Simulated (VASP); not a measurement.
Method: PBEsol GGA, VASP's PBE PAW potentials (set 64) (plane waves; VASP).

VASP ran on this input.

### POSCAR
```
CoO
1
    0.0000000000     2.0736000000     2.0736000000
    2.0736000000     0.0000000000     2.0736000000
    2.0736000000     2.0736000000     0.0000000000
Co O
1 1
Direct
  0.0000000000   0.0000000000   0.0000000000
  0.5000000000   0.5000000000   0.5000000000
```

**INCAR**
```
SYSTEM = CoO
PREC = Accurate
ENCUT = 520
EDIFF = 1E-6
NELM = 100
ALGO = Normal
LREAL = .FALSE.
LASPH = .TRUE.
ISMEAR = 1
SIGMA = 0.1
GGA = PS
LMAXMIX = 4
ISPIN = 2
MAGMOM = 3.0 0.0
LORBIT = 10
LWAVE = .FALSE.
LCHARG = .FALSE.
IBRION = 2
ISIF = 3
NSW = 60
EDIFFG = -0.01
```

**KPOINTS**
```
kpoints
0
G
14 14 14
0 0 0
```

POTCAR, in this order: Co O (PBE.64 set). Program: vasp_std.

The moments were started parallel, and other spin orders were not tried in this run.

What does the run give for the energy per atom (σ→0), cell moment, volume per atom, band gap (on the k-mesh)?

```
Quantity                                                     Value
------------------------  ----------------------------------------
energy per atom (σ→0)                               -6.994 eV/atom
cell moment                                                2.67 μB
band gap (on the k-mesh)  none (metal, semimetal or under 0.01 eV)
volume per atom                                       8.99 Å³/atom
```

**OSZICAR**
```
...
       N       E                     dE             d eps       ncg     rms          rms(c)
DAV:   1    -0.139881864366E+02   -0.31752E-03   -0.54782E-03  5858   0.119E+00    0.133E-01
DAV:   2    -0.139879295630E+02    0.25687E-03   -0.68879E-04  6348   0.464E-01    0.675E-02
DAV:   3    -0.139879123580E+02    0.17205E-04   -0.12115E-04  7428   0.227E-01    0.588E-02
DAV:   4    -0.139879040663E+02    0.82917E-05   -0.21860E-05  7810   0.108E-01    0.127E-02
DAV:   5    -0.139879015600E+02    0.25062E-05   -0.47663E-06  6628   0.287E-02    0.776E-03
DAV:   6    -0.139879015749E+02   -0.14881E-07   -0.35786E-07  2758   0.990E-03
   3 F= -.13987902E+02 E0= -.13988249E+02  d E =-.523898E-03  mag=     2.6682
```

The structure was generated: CoO was put into the rock salt type (Fm-3m), which need not be its known phase. This run relaxes it. Symmetry was kept, so distortions that lower it aren't found.
